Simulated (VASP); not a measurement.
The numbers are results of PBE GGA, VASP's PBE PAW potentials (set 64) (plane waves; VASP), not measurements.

The input files of a VASP run:

**POSCAR**
```
KF
1
   -0.0000000000     2.4405690733     2.4405690733
    2.4405690733     0.0000000000     2.4405690733
    2.4405690733     2.4405690733    -0.0000000000
K F
1 1
Direct
  0.0000000000   0.0000000000   0.0000000000
  0.5000000000   0.5000000000   0.5000000000
```

### INCAR
```
ALGO = Normal
EDIFF = 1E-6
EDIFFG = -0.02
ENCUT = 620
GGA = PE
IBRION = 2
ISIF = 3
ISMEAR = 0
LASPH = .True.
LCHARG = .False.
LREAL = .False.
LWAVE = .False.
NELM = 100
NSW = 40
PREC = Accurate
PSTRESS = 200
SIGMA = 0.05
SYSTEM = KF
```

**KPOINTS**
```
Automatic mesh
0
Gamma
9 9 9
0 0 0
```

POTCAR, in this order: K_sv F (PBE.64 set). Program: vasp_std.

The resulting files:

OSZICAR:
```
       N       E                     dE             d eps       ncg     rms          rms(c)
DAV:   1     0.143489171806E+03    0.14349E+03   -0.10059E+04   840   0.156E+03
DAV:   2    -0.289507949330E+01   -0.14638E+03   -0.13253E+03  1080   0.368E+02
DAV:   3    -0.889692752398E+01   -0.60018E+01   -0.59673E+01  1092   0.727E+01
DAV:   4    -0.903534749081E+01   -0.13842E+00   -0.13829E+00  1184   0.100E+01
DAV:   5    -0.903728994638E+01   -0.19425E-02   -0.19424E-02  1096   0.110E+00    0.745E+00
DAV:   6    -0.780153516731E+01    0.12358E+01   -0.42536E+00   900   0.234E+01    0.619E+00
DAV:   7    -0.778911236043E+01    0.12423E-01   -0.12567E-01  1068   0.352E+00    0.376E+00
DAV:   8    -0.778985833162E+01   -0.74597E-03   -0.42565E-02   924   0.263E+00    0.232E-01
DAV:   9    -0.779057433432E+01   -0.71600E-03   -0.63471E-03  1084   0.717E-01    0.109E-01
DAV:  10    -0.779112370755E+01   -0.54937E-03   -0.13608E-03   872   0.428E-01    0.623E-02
DAV:  11    -0.779107655229E+01    0.47155E-04   -0.11685E-04  1084   0.124E-01    0.201E-02
DAV:  12    -0.779107355121E+01    0.30011E-05   -0.17744E-05  1124   0.452E-02    0.473E-03
DAV:  13    -0.779107403094E+01   -0.47973E-06   -0.33640E-06   976   0.186E-02
   1 F= -.41617753E+01 E0= -.41617753E+01  d E =-.416178E+01
```

**OUTCAR**
```
------------------------ aborting loop because EDIFF is reached ----------------------------------------
  FORCE on cell =-STRESS in cart. coord.  units (eV):
  Direction    XX          YY          ZZ          XY          YZ          ZX
  --------------------------------------------------------------------------------------
  Total        3.6312665      3.6312665      3.6312665      0.0000000     -0.0000000     -0.0000000
  in kB      200.1084369    200.1084369    200.1084369      0.0000000     -0.0000000     -0.0000000
  external PRESSURE =       0.1084369 kB  Pullay stress =     200.0000000 kB
  volume of cell :       29.07
      direct lattice vectors                 reciprocal lattice vectors
     0.000000000  2.440569073  2.440569073    -0.204870252  0.204870252  0.204870252
     2.440569073  0.000000000  2.440569073     0.204870252 -0.204870252  0.204870252
     2.440569073  2.440569073  0.000000000     0.204870252  0.204870252 -0.204870252
  FREE ENERGIE OF THE ION-ELECTRON SYSTEM (eV)
  ---------------------------------------------------
  free  energy   TOTEN  =        -7.7910740309 eV

  energy  without entropy=       -7.7910740309  energy(sigma->0) =       -7.79107403
  enthalpy is  TOTEN    =        -4.1617752753 eV   P V=        3.6292987556

 reached required accuracy - stopping structural energy minimisation
```
(Selected blocks of OUTCAR.)

The compound is KF, kept in the rock salt structure, though at this pressure real KF takes the CsCl structure. It was relaxed first under an external pressure of 20 GPa.
